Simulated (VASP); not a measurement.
OSZICAR of a VASP run on AlB$_{2}$ (AlB2 type):

File OSZICAR:
```
       N       E                     dE             d eps       ncg     rms          rms(c)
DAV:   1     0.332811053140E+01    0.33281E+01   -0.39097E+03  1360   0.875E+02
DAV:   2    -0.208662087008E+02   -0.24194E+02   -0.23200E+02  1832   0.126E+02
DAV:   3    -0.211546925953E+02   -0.28848E+00   -0.28338E+00  1704   0.161E+01
DAV:   4    -0.211558627936E+02   -0.11702E-02   -0.11702E-02  2008   0.709E-01
DAV:   5    -0.211558654077E+02   -0.26140E-05   -0.26134E-05  1744   0.130E-02    0.561E+00
DAV:   6    -0.195686144013E+02    0.15873E+01   -0.35845E+00  1464   0.112E+01    0.238E+00
DAV:   7    -0.193515196462E+02    0.21709E+00   -0.10911E+00  1768   0.618E+00    0.768E-01
DAV:   8    -0.193474258573E+02    0.40938E-02   -0.18687E-02  1440   0.143E+00    0.181E-01
DAV:   9    -0.193469829599E+02    0.44290E-03   -0.26884E-03  1704   0.311E-01    0.515E-02
DAV:  10    -0.193469754783E+02    0.74816E-05   -0.55685E-05  1736   0.680E-02    0.226E-02
DAV:  11    -0.193469751460E+02    0.33236E-06   -0.33059E-06  1648   0.141E-02
   1 F= -.19346975E+02 E0= -.19346830E+02  d E =-.193470E+02
       N       E                     dE             d eps       ncg     rms          rms(c)
DAV:   1    -0.193478759763E+02   -0.90050E-03   -0.16440E-02  1800   0.117E+00    0.865E-02
DAV:   2    -0.193475781981E+02    0.29778E-03   -0.72083E-04  1696   0.190E-01    0.445E-02
DAV:   3    -0.193475191686E+02    0.59030E-04   -0.26598E-04  1672   0.104E-01    0.117E-02
DAV:   4    -0.193475166354E+02    0.25332E-05   -0.94913E-06  1536   0.245E-02    0.403E-03
DAV:   5    -0.193475165005E+02    0.13485E-06   -0.54559E-07   904   0.544E-03
   2 F= -.19347517E+02 E0= -.19347329E+02  d E =-.541355E-03
```

Problem. Which electronic solver shows in the log?

Solution. It is blocked Davidson (ALGO = Normal, or the opening steps of other solvers). The INCAR had ALGO = Normal.

Problem. Can the final energy be trusted as converged?

Solution. Self-consistency was reached. It stopped with EDIFF = 1E-6, NELM = 100, NSW = 60 and EDIFFG = -0.02 after 2 ionic steps (LDA (Ceperley-Alder, Perdew-Zunger), plane waves, VASP's LDA PAW potentials (set 64)).

The compound is AlB2 in the AlB2 type structure. This run relaxes it. Symmetry was kept, so distortions that lower it aren't found. The start is the result of an earlier pass. The electron count is odd and the run is not spin-polarised, which forces a metal.
